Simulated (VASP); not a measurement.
All values below come from PBE GGA, VASP's PBE PAW potentials (set 64) (plane waves; VASP).

VASP input:

File POSCAR:
```
V16O
1.0
  5.9561676736   0.0000000000   0.0000000000
  2.9780838368   4.2116464595   0.0000000000
  0.0000000000   0.0000000000  20.0775935190
V O
16 1
Direct
  0.7486302962   0.4998248653   0.3466600942
  0.2515448385   0.4998248653   0.3466600942
  0.7500687516   0.9998624969   0.3459844576
  0.2501180666   0.9997638668   0.3470501662
  0.0007124044   0.9983016916   0.4453800300
  0.5009859040   0.9983016916   0.4453800300
  0.9993693524   0.5012612952   0.4456279859
  0.5007842047   0.4984315905   0.4459760587
  0.7462062483   0.5000646939   0.5540219300
  0.2537290578   0.5000646939   0.5540219300
  0.7511750754   0.9976498493   0.5546363270
  0.2499833328   0.0000333345   0.5528593425
  0.9978047625   0.0026200063   0.6591088786
  0.4995752312   0.0026200063   0.6591088786
  0.9916182651   0.5167634699   0.6582885492
  0.5018991872   0.4962016256   0.6486134805
  0.1932950214   0.1134099572   0.7122727668
```

**INCAR**
```
SYSTEM = V16O
PREC = Normal
ENCUT = 400
EDIFF = 1E-6
NELM = 100
ALGO = Normal
LREAL = .FALSE.
LASPH = .TRUE.
ISMEAR = 1
SIGMA = 0.1
GGA = PE
LMAXMIX = 4
LWAVE = .FALSE.
LCHARG = .FALSE.
NELMIN = 4
LDIPOL = .TRUE.
IDIPOL = 3
DIPOL = 0.5 0.5 0.5
LVHAR = .TRUE.
LORBIT = 11
```

### KPOINTS
```
Automatic mesh
0
G
 5 6 1
0 0 0
```

POTCAR, in this order: V O (PBE.64 set). Program: vasp_std. Read from the step before: WAVECAR.

The run wrote:

OSZICAR:
```
       N       E                     dE             d eps       ncg     rms          rms(c)
DAV:   1    -0.145444132321E+03   -0.14544E+03   -0.27632E-03  2840   0.350E-01    0.188E-01
DAV:   2    -0.145493036062E+03   -0.48904E-01   -0.27498E-01  3184   0.356E+00    0.182E+00
DAV:   3    -0.145451106935E+03    0.41929E-01   -0.30894E-01  3280   0.394E+00    0.711E-01
DAV:   4    -0.145443469625E+03    0.76373E-02   -0.39661E-02  2984   0.144E+00    0.857E-02
DAV:   5    -0.145443668915E+03   -0.19929E-03   -0.33219E-03  2672   0.473E-01    0.585E-02
DAV:   6    -0.145443661585E+03    0.73295E-05   -0.47788E-04  2696   0.198E-01    0.402E-02
DAV:   7    -0.145443646327E+03    0.15258E-04   -0.15400E-04  2792   0.972E-02    0.191E-02
DAV:   8    -0.145443645259E+03    0.10674E-05   -0.13828E-05  2432   0.318E-02    0.135E-02
DAV:   9    -0.145443644742E+03    0.51705E-06   -0.17612E-06  1088   0.140E-02
   1 F= -.14544364E+03 E0= -.14544432E+03  d E =0.203188E-02
```

**OUTCAR**
```
------------------------ aborting loop because EDIFF is reached ----------------------------------------
  FORCE on cell =-STRESS in cart. coord.  units (eV):
  Direction    XX          YY          ZZ          XY          YZ          ZX
  --------------------------------------------------------------------------------------
  Total       -4.4598856     -6.6851173     -5.3265827      0.0000000      0.7165982      0.0000000
  in kB      -14.1874330    -21.2661627    -16.9445008      0.0000000      2.2795851      0.0000000
  external PRESSURE =     -17.4660322 kB  Pullay stress =       0.0000000 kB
  volume of cell :      503.65
      direct lattice vectors                 reciprocal lattice vectors
     5.956167674  0.000000000  0.000000000     0.167893192 -0.118718417  0.000000000
     2.978083837  4.211646459  0.000000000     0.000000000  0.237436834  0.000000000
     0.000000000  0.000000000 20.077593519     0.000000000  0.000000000  0.049806766
 POSITION                                       TOTAL-FORCE (eV/Angst)
 -----------------------------------------------------------------------------------
      5.94749      2.10509      6.96010        -0.002414      0.014819      0.084102
      2.98676      2.10509      6.96010         0.002414      0.014819      0.084102
      7.44521      4.21107      6.94654         0.000000     -0.066316      0.127715
      4.46713      4.21065      6.96793        -0.000000     -0.007131      0.119469
      2.97727      4.20449      8.94216         0.028715      0.027075      0.170064
      5.95698      4.20449      8.94216        -0.028715      0.027075      0.170064
      7.44521      2.11114      8.94714        -0.000000     -0.069544      0.209940
      4.46713      2.09922      8.95413         0.000000     -0.012018      0.081814
      5.93376      2.10610     11.12343         0.099066      0.026350      0.052171
      3.00049      2.10610     11.12343        -0.099066      0.026350      0.052171
      7.44521      4.20175     11.13576        -0.000000     -0.089653     -0.128984
      1.48904      0.00014     11.10009        -0.000000      0.025778     -0.231451
      5.95090      0.01103     13.23332         0.052562     -0.053624     -0.254384
      2.98336      0.01103     13.23332        -0.052562     -0.053624     -0.254384
      7.44521      2.17643     13.21685         0.000000     -0.255796     -0.016960
      4.46713      2.08983     13.02260        -0.000000      0.133209     -0.324617
      1.48904      0.47764     14.30072        -0.000000      0.312229      0.059171
 -----------------------------------------------------------------------------------
    total drift:                               -0.000000      0.001131      0.004067
  FREE ENERGIE OF THE ION-ELECTRON SYSTEM (eV)
  ---------------------------------------------------
  free  energy   TOTEN  =      -145.4436447424 eV

  energy  without entropy=     -145.4456766242  energy(sigma->0) =     -145.44432204

 total charge

# of ion       s       p       d       tot
------------------------------------------
    1        0.575   0.475   3.576   4.626
    2        0.575   0.475   3.576   4.626
    3        0.573   0.473   3.573   4.619
    4        0.576   0.476   3.583   4.636
    5        0.592   0.697   3.582   4.871
    6        0.592   0.697   3.582   4.871
    7        0.588   0.702   3.564   4.854
    8        0.593   0.697   3.587   4.877
    9        0.582   0.691   3.576   4.849
   10        0.582   0.691   3.576   4.849
   11        0.580   0.708   3.505   4.793
   12        0.574   0.682   3.525   4.781
   13        0.560   0.639   3.617   4.816
   14        0.560   0.639   3.617   4.816
   15        0.543   0.612   3.536   4.691
   16        0.583   0.510   3.617   4.709
   17        1.603   3.429   0.000   5.032
--------------------------------------------------
tot         10.829  13.294  57.192  81.315
```
(Selected blocks of OUTCAR.)

This is a single-point run: the electronic loop converged, but the atoms were not moved and the geometry is not fully relaxed, with forces up to 0.35 eV/Å.  At this cut-off the stress carries a Pulay error, which pulls relaxed volumes low.

The cell is a thin slab with vacuum, built from V (bcc): (110) face, O adsorbed. The run is not spin-polarised, so no magnetic state was tried.
